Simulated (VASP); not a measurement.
These are PBE GGA, VASP's PBE PAW potentials (set 64) (plane waves; VASP) values and carry that method's errors.

VASP ran on this input.

**INCAR**
```
! general
SYSTEM=SiC
PREC  =Accurate
ENCUT =520
LREAL =.False.   ! projection in real space or not
LASPH =.True.   ! aspherical one-centre terms

! electronic loop
EDIFF =1E-6   ! SCF stop (eV)
NELM  =100   ! most electronic steps
ALGO  =Normal   ! blocked Davidson

! smearing
ISMEAR=0   ! Gaussian
SIGMA =0.05

! functional
GGA   =PE

! ions
IBRION=2   ! conjugate gradients
NSW   =40   ! most ionic steps
ISIF  =2
EDIFFG=-0.01

! output
LWAVE =.False.
LCHARG=.False.
```

**POSCAR**
```
SiC
1.0
  0.0000000000   2.2236000000   2.2236000000
  2.2236000000   0.0000000000   2.2236000000
  2.2236000000   2.2236000000   0.0000000000
Si C
1 1
Direct
 -0.0157402411   0.0157402411   0.0382262997
  0.2500000000   0.2500000000   0.2500000000
```

### KPOINTS
```
kpoints
0
gamma
  8 8 8
```

POTCAR, in this order: Si C (PBE.64 set). Program: vasp_std.

Output

**OSZICAR**
```
       N       E                     dE             d eps       ncg     rms          rms(c)
DAV:   1     0.481132230519E+01    0.48113E+01   -0.39786E+03  4256   0.834E+02
DAV:   2    -0.162494179071E+02   -0.21061E+02   -0.19938E+02  6072   0.107E+02
DAV:   3    -0.166330106870E+02   -0.38359E+00   -0.38359E+00  4768   0.179E+01
DAV:   4    -0.166344350235E+02   -0.14243E-02   -0.14243E-02  6728   0.118E+00
DAV:   5    -0.166344355695E+02   -0.54597E-06   -0.54597E-06  4840   0.184E-02    0.834E+00
DAV:   6    -0.149350208524E+02    0.16994E+01   -0.77406E+00  4456   0.154E+01    0.360E+00
DAV:   7    -0.148973979551E+02    0.37623E-01   -0.27803E-01  6536   0.389E+00    0.169E+00
DAV:   8    -0.148897560865E+02    0.76419E-02   -0.18782E-02  4256   0.126E+00    0.173E-01
DAV:   9    -0.148900402577E+02   -0.28417E-03   -0.10369E-03  6840   0.269E-01    0.107E-01
DAV:  10    -0.148901583629E+02   -0.11811E-03   -0.25702E-04  5968   0.124E-01    0.236E-02
DAV:  11    -0.148901603314E+02   -0.19684E-05   -0.44459E-05  5488   0.423E-02    0.723E-03
DAV:  12    -0.148901606738E+02   -0.34242E-06   -0.17812E-06  4112   0.119E-02
   1 F= -.14890161E+02 E0= -.14890161E+02  d E =-.148902E+02
       N       E                     dE             d eps       ncg     rms          rms(c)
DAV:   1    -0.149870555463E+02   -0.96895E-01   -0.32351E+01  4176   0.515E+01    0.134E+00
DAV:   2    -0.149851240217E+02    0.19315E-02   -0.34734E-01  7048   0.573E+00    0.686E-01
DAV:   3    -0.149736322166E+02    0.11492E-01   -0.51573E-02  4560   0.176E+00    0.130E-01
DAV:   4    -0.149738727178E+02   -0.24050E-03   -0.35638E-03  5648   0.537E-01    0.969E-02
DAV:   5    -0.149738701156E+02    0.26022E-05   -0.24671E-04  5688   0.112E-01    0.332E-02
DAV:   6    -0.149738769819E+02   -0.68664E-05   -0.17598E-05  5544   0.392E-02    0.650E-03
DAV:   7    -0.149738774248E+02   -0.44290E-06   -0.10677E-06  3832   0.966E-03
   2 F= -.14973877E+02 E0= -.14973877E+02  d E =-.837168E-01
       N       E                     dE             d eps       ncg     rms          rms(c)
DAV:   1    -0.150301623107E+02   -0.56285E-01   -0.50772E+00  4176   0.204E+01    0.512E-01
DAV:   2    -0.150293930977E+02    0.76921E-03   -0.47259E-02  6960   0.210E+00    0.259E-01
DAV:   3    -0.150277298713E+02    0.16632E-02   -0.77863E-03  4576   0.699E-01    0.422E-02
DAV:   4    -0.150277694546E+02   -0.39583E-04   -0.51908E-04  5672   0.210E-01    0.350E-02
DAV:   5    -0.150277720346E+02   -0.25800E-05   -0.18285E-05  5824   0.380E-02    0.798E-03
DAV:   6    -0.150277727390E+02   -0.70445E-06   -0.16908E-06  4680   0.128E-02
   3 F= -.15027773E+02 E0= -.15027773E+02  d E =-.137612E+00
       N       E                     dE             d eps       ncg     rms          rms(c)
DAV:   1    -0.150306835922E+02   -0.29116E-02   -0.72403E-01  4208   0.773E+00    0.200E-01
DAV:   2    -0.150305622201E+02    0.12137E-03   -0.69310E-03  6872   0.804E-01    0.999E-02
DAV:   3    -0.150303150044E+02    0.24722E-03   -0.11980E-03  4672   0.275E-01    0.156E-02
DAV:   4    -0.150303195969E+02   -0.45925E-05   -0.80333E-05  5408   0.833E-02    0.134E-02
DAV:   5    -0.150303201344E+02   -0.53754E-06   -0.26341E-06  5592   0.154E-02
   4 F= -.15030320E+02 E0= -.15030320E+02  d E =-.254740E-02
       N       E                     dE             d eps       ncg     rms          rms(c)
DAV:   1    -0.150313503861E+02   -0.10308E-02   -0.86659E-02  4192   0.267E+00    0.694E-02
DAV:   2    -0.150313354886E+02    0.14897E-04   -0.82725E-04  6904   0.278E-01    0.346E-02
DAV:   3    -0.150313057577E+02    0.29731E-04   -0.14293E-04  4640   0.950E-02    0.538E-03
DAV:   4    -0.150313063064E+02   -0.54864E-06   -0.96185E-06  5448   0.288E-02
   5 F= -.15031306E+02 E0= -.15031306E+02  d E =-.353357E-02
       N       E                     dE             d eps       ncg     rms          rms(c)
DAV:   1    -0.150313876188E+02   -0.81861E-04   -0.14506E-02  4208   0.109E+00    0.281E-02
DAV:   2    -0.150313847804E+02    0.28385E-05   -0.13529E-04  6888   0.113E-01    0.141E-02
DAV:   3    -0.150313798705E+02    0.49098E-05   -0.23744E-05  4632   0.387E-02    0.221E-03
DAV:   4    -0.150313799647E+02   -0.94174E-07   -0.15830E-06  4600   0.117E-02
   6 F= -.15031380E+02 E0= -.15031380E+02  d E =-.736583E-04
       N       E                     dE             d eps       ncg     rms          rms(c)
DAV:   1    -0.150313932417E+02   -0.13371E-04   -0.11176E-03  4176   0.303E-01    0.788E-03
DAV:   2    -0.150313929699E+02    0.27183E-06   -0.10369E-05  6936   0.312E-02    0.393E-03
DAV:   3    -0.150313925740E+02    0.39586E-06   -0.18246E-06  3576   0.108E-02
   7 F= -.15031393E+02 E0= -.15031393E+02  d E =-.862676E-04
```

OUTCAR:
```
------------------------ aborting loop because EDIFF is reached ----------------------------------------
  FORCE on cell =-STRESS in cart. coord.  units (eV):
  Direction    XX          YY          ZZ          XY          YZ          ZX
  --------------------------------------------------------------------------------------
  Total       -1.2261320     -1.2261212     -1.2261544     -0.0002932     -0.0001274     -0.0001318
  in kB      -89.3403877    -89.3396012    -89.3420164     -0.0213643     -0.0092849     -0.0096014
  external PRESSURE =     -89.3406684 kB  Pullay stress =       0.0000000 kB
  volume of cell :       21.99
      direct lattice vectors                 reciprocal lattice vectors
     0.000000000  2.223600000  2.223600000    -0.224860586  0.224860586  0.224860586
     2.223600000  0.000000000  2.223600000     0.224860586 -0.224860586  0.224860586
     2.223600000  2.223600000  0.000000000     0.224860586  0.224860586 -0.224860586
  FREE ENERGIE OF THE ION-ELECTRON SYSTEM (eV)
  ---------------------------------------------------
  free  energy   TOTEN  =       -15.0313925740 eV

  energy  without entropy=      -15.0313925740  energy(sigma->0) =      -15.03139257

 reached required accuracy - stopping structural energy minimisation
```
(Selected blocks of OUTCAR.)

### CONTCAR
```
SiC
   1.00000000000000
     0.0000000000000000    2.2235999999999998    2.2235999999999998
     2.2235999999999998    0.0000000000000000    2.2235999999999998
     2.2235999999999998    2.2235999999999998    0.0000000000000000
  Si              C
     1     1
Direct
     0.9921242686702050    0.0078682674846250    0.0191166153080444
     0.2421354902297972    0.2578719736153727    0.2691096843919554
```

OUTCAR:
```
 val. band max:        7.4402083844   @ k =   0.0000   0.0000   0.0000

 cond. band min:       8.8499767145   @ k =   0.5000   0.0000   0.5000


 Fermi energy:         7.6826373916

 k-point     1 :       0.0000    0.0000    0.0000
  band No.  band energies     occupation
      1      -7.4947      2.00000
      2       7.4399      2.00000
      3       7.4401      2.00000
      4       7.4402      2.00000
      5      12.9654      0.00000
      6      14.3369      0.00000
      7      14.3370      0.00000
      8      14.3371      0.00000

 k-point     2 :       0.1250    0.0000    0.0000
  band No.  band energies     occupation
      1      -7.2045      2.00000
      2       5.9709      2.00000
      3       7.2417      2.00000
      4       7.2419      2.00000
      5      13.3205      0.00000
      6      14.6777      0.00000
      7      14.6778      0.00000
      8      14.7589      0.00000

 k-point     3 :       0.0000    0.1250    0.0000
  band No.  band energies     occupation
      1      -7.2045      2.00000
      2       5.9709      2.00000
      3       7.2416      2.00000
      4       7.2419      2.00000
      5      13.3205      0.00000
      6      14.6777      0.00000
      7      14.6778      0.00000
      8      14.7588      0.00000

 k-point     4 :       0.0000    0.0000    0.1250
  band No.  band energies     occupation
      1      -7.2045      2.00000
      2       5.9711      2.00000
      3       7.2416      2.00000
      4       7.2418      2.00000
      5      13.3205      0.00000
      6      14.6777      0.00000
      7      14.6778      0.00000
      8      14.7588      0.00000

 k-point     5 :       0.1250    0.1250    0.1250
  band No.  band energies     occupation
      1      -7.2045      2.00000
      2       5.9710      2.00000
      3       7.2416      2.00000
      4       7.2418      2.00000
      5      13.3205      0.00000
      6      14.6777      0.00000
      7      14.6778      0.00000
...
```

The compound is SiC in the zinc blende structure. In the starting cell atoms are displaced from their ideal sites. This run relaxes the ions in a fixed cell.
